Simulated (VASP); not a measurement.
Calculation: HSE06 screened hybrid, VASP's PBE PAW potentials (set 64) (plane waves; VASP).

VASP ran on this input.

File POSCAR:
```
In32P31
11.9995220
  0.9999999778   0.0000000000   0.0000000000
  0.0000000000   0.9999999778   0.0000000000
  0.0000000000   0.0000000000   0.9999999778
In P
32 31
direct
  0.4986363481   0.0008181094   0.0008503337
  0.7494547469   0.2504630765   0.9994258570
  0.7489440582   0.9991826157   0.2504212986
  0.0004286504   0.9995285510   0.9995762964
  0.2508610480   0.2485322267   0.0007966766
  0.5005375542   0.4995119581   0.9992734414
  0.7514643161   0.7491755421   0.0008013579
  0.2508417948   0.0008954308   0.2486502866
  0.5002508530   0.2511740798   0.2501556347
  0.7487434858   0.4993162479   0.2504405200
  0.5004527893   0.9993031499   0.4989699980
  0.7541463993   0.2460198513   0.5039483949
  0.7514740065   0.0003501281   0.7495107258
  0.9991150206   0.5013619211   0.0008297930
  0.2495840785   0.7504400781   0.9996062201
  0.0008686221   0.2510178558   0.2503570715
  0.2494765988   0.4996115981   0.2506721685
  0.5004460365   0.7504287184   0.2506494866
  0.9996936989   0.0002391518   0.5015472077
  0.2495204093   0.2505081109   0.4994169348
  0.5009440804   0.4988526611   0.4986245056
  0.7494146740   0.7503137592   0.4993750061
  0.2496480711   0.9995076750   0.7504276625
  0.5004427334   0.2509140254   0.7507244038
  0.7489907624   0.4996279907   0.7506880791
  0.9990695563   0.7492000536   0.2486499908
  0.0006973146   0.4996127959   0.4989223719
  0.2508803444   0.7491284101   0.5014733424
  0.9996171767   0.2484472377   0.7495822709
  0.2508071796   0.5013325449   0.7490354472
  0.4986917412   0.7491489633   0.7489746823
  0.0004371945   0.7503934388   0.7504288915
  0.6252591178   0.1266012994   0.1264187601
  0.8734154076   0.3746350002   0.1263814710
  0.8744339789   0.1255830313   0.3738326118
  0.1245224621   0.1252327234   0.1251824762
  0.3760586634   0.3757250689   0.1260893553
  0.6244445081   0.6237956411   0.1261706199
  0.8747067905   0.8755210805   0.1252213423
  0.3764862879   0.1266385067   0.3751624050
  0.8733512187   0.6234623022   0.3751013233
  0.6239924380   0.1257334022   0.6242304122
  0.8743929029   0.3761097972   0.6243335529
  0.8747743872   0.1251613210   0.8754338561
  0.1254034111   0.6247697988   0.1252569926
  0.3752531453   0.8745480395   0.1252987282
  0.1251299808   0.3750017562   0.3750207208
  0.3763280818   0.6236461057   0.3747735167
  0.6249937512   0.8748438827   0.3750338407
  0.1255262451   0.1251855634   0.6247748364
  0.3764730609   0.3746479699   0.6234001483
  0.6251865948   0.6233918563   0.6232793620
  0.8747107692   0.8744102710   0.6247165223
  0.3752860781   0.1252239156   0.8745029099
  0.6250349778   0.3749727424   0.8750548411
  0.8747147636   0.6247418572   0.8744782257
  0.1253182739   0.8746608753   0.3748921683
  0.1244654017   0.6247429525   0.6246826179
  0.3752878148   0.8755309006   0.6246703197
  0.1251559677   0.3750350227   0.8751142222
  0.3752066744   0.6248307508   0.8753129104
  0.6249521916   0.8748130165   0.8751041039
  0.1250083092   0.8749885913   0.8750004688
```

**INCAR**
```
! general
SYSTEM   = In32P31
PREC     = Normal
ENCUT    = 400
LREAL    = Auto   ! projection in real space or not
LASPH    = .TRUE.   ! aspherical one-centre terms
ISYM     = 0
NELECT   = 252.0

! electronic loop
EDIFF    = 1E-5
NELM     = 50
NELMIN   = 4
ALGO     = Normal
LMAXMIX  = 4

! smearing
ISMEAR   = 0   ! Gaussian
SIGMA    = 0.05   ! width (eV)

! functional
GGA      = PE
LHFCALC  = .TRUE.
AEXX     = 0.25
HFSCREEN = 0.2
PRECFOCK = Fast

! ions
ISIF     = 0

! output
LWAVE    = .FALSE.
LCHARG   = .FALSE.
```

KPOINTS:
```
Automatic mesh
0
Gamma
1 1 1
0 0 0
```

POTCAR, in this order: In P (PBE.64 set). Program: vasp_gam. Read from the step before: WAVECAR.

Output

### OSZICAR
```
       N       E                     dE             d eps       ncg     rms          rms(c)
DAV:   1    -0.302650046430E+03   -0.30265E+03   -0.14587E+01   316   0.710E+00    0.121E+01
DAV:   2    -0.302794088283E+03   -0.14404E+00   -0.68551E-01   378   0.134E+00    0.826E+00
DAV:   3    -0.302758077032E+03    0.36011E-01   -0.29561E-02   360   0.297E-01    0.483E+00
DAV:   4    -0.302741612686E+03    0.16464E-01   -0.11318E-02   368   0.159E-01    0.266E+00
DAV:   5    -0.302735945284E+03    0.56674E-02   -0.39654E-03   360   0.902E-02    0.141E+00
DAV:   6    -0.302733848968E+03    0.20963E-02   -0.88411E-04   368   0.463E-02    0.752E-01
DAV:   7    -0.302733066497E+03    0.78247E-03   -0.29663E-04   362   0.290E-02    0.392E-01
DAV:   8    -0.302732792801E+03    0.27370E-03   -0.11329E-04   338   0.184E-02    0.199E-01
DAV:   9    -0.302732701953E+03    0.90848E-04   -0.38460E-05   266   0.109E-02    0.101E-01
DAV:  10    -0.302732673900E+03    0.28054E-04   -0.16903E-05   224   0.778E-03    0.486E-02
DAV:  11    -0.302732666686E+03    0.72134E-05   -0.77934E-06   202   0.512E-03
   1 F= -.30273267E+03 E0= -.30273267E+03  d E =-.602858E-14
```

### OUTCAR
```
------------------------ aborting loop because EDIFF is reached ----------------------------------------
  volume of cell :     1727.79
      direct lattice vectors                 reciprocal lattice vectors
    11.999521733  0.000000000  0.000000000     0.083336655  0.000000000  0.000000000
     0.000000000 11.999521733  0.000000000     0.000000000  0.083336655  0.000000000
     0.000000000  0.000000000 11.999521733     0.000000000  0.000000000  0.083336655
  FREE ENERGIE OF THE ION-ELECTRON SYSTEM (eV)
  ---------------------------------------------------
  free  energy   TOTEN  =      -302.7326666865 eV

  energy  without entropy=     -302.7326666865  energy(sigma->0) =     -302.73266669

  exchange ACFDT corr.  =         0.00000000  see jH, gK, PRB 81, 115126
```
(Selected blocks of OUTCAR.)

File OUTCAR:
```
 val. band max:        3.9475210992   @ k =   0.0000   0.0000   0.0000

 cond. band min:       4.6383480544   @ k =   0.0000   0.0000   0.0000


 Fermi energy:         4.2175866796

 k-point     1 :       0.0000    0.0000    0.0000
  band No.  band energies     occupation
      1      -9.4860      2.00000
      2      -8.7285      2.00000
      3      -8.7193      2.00000
      4      -8.7184      2.00000
      5      -8.6978      2.00000
      6      -8.6977      2.00000
      7      -8.5919      2.00000
      8      -8.1471      2.00000
      9      -8.1389      2.00000
     10      -8.1378      2.00000
     11      -8.1239      2.00000
     12      -8.1226      2.00000
     13      -8.1217      2.00000
     14      -8.1134      2.00000
     15      -8.1128      2.00000
     16      -8.1087      2.00000
     17      -8.0879      2.00000
     18      -8.0873      2.00000
     19      -8.0214      2.00000
     20      -8.0206      2.00000
     21      -8.0202      2.00000
     22      -8.0198      2.00000
     23      -7.6679      2.00000
     24      -7.4411      2.00000
     25      -7.4408      2.00000
     26      -7.3868      2.00000
     27      -7.3854      2.00000
     28      -7.3820      2.00000
     29      -7.3739      2.00000
     30      -7.3564      2.00000
     31      -7.3563      2.00000
     32      -3.2754      2.00000
     33      -3.1930      2.00000
     34      -3.1920      2.00000
     35      -3.1919      2.00000
     36      -3.0943      2.00000
     37      -3.0940      2.00000
     38      -3.0919      2.00000
     39      -3.0256      2.00000
     40      -3.0250      2.00000
     41      -3.0250      2.00000
     42      -2.9486      2.00000
     43      -2.9418      2.00000
     44      -2.9413      2.00000
     45      -2.7595      2.00000
     46      -2.2408      2.00000
     47      -2.2352      2.00000
     48      -2.2328      2.00000
     49      -2.2325      2.00000
     50      -2.2317      2.00000
     51      -2.2313      2.00000
...
```

The cell is charged, with a uniform compensating background. The supercell is sampled at Γ alone, which is coarse: total energies, pressure and levels can be off, energies of defects by several tenths of an eV. Unless said otherwise, spin-orbit coupling is left out, though it shifts the bands of the heavy elements here.

The cell is a supercell with a defect, built from InP (zinc blende): vac_P, charge -1. The cell's shape comes from a PBE relaxation. The run is not spin-polarised, so no state with unpaired spins was tried.
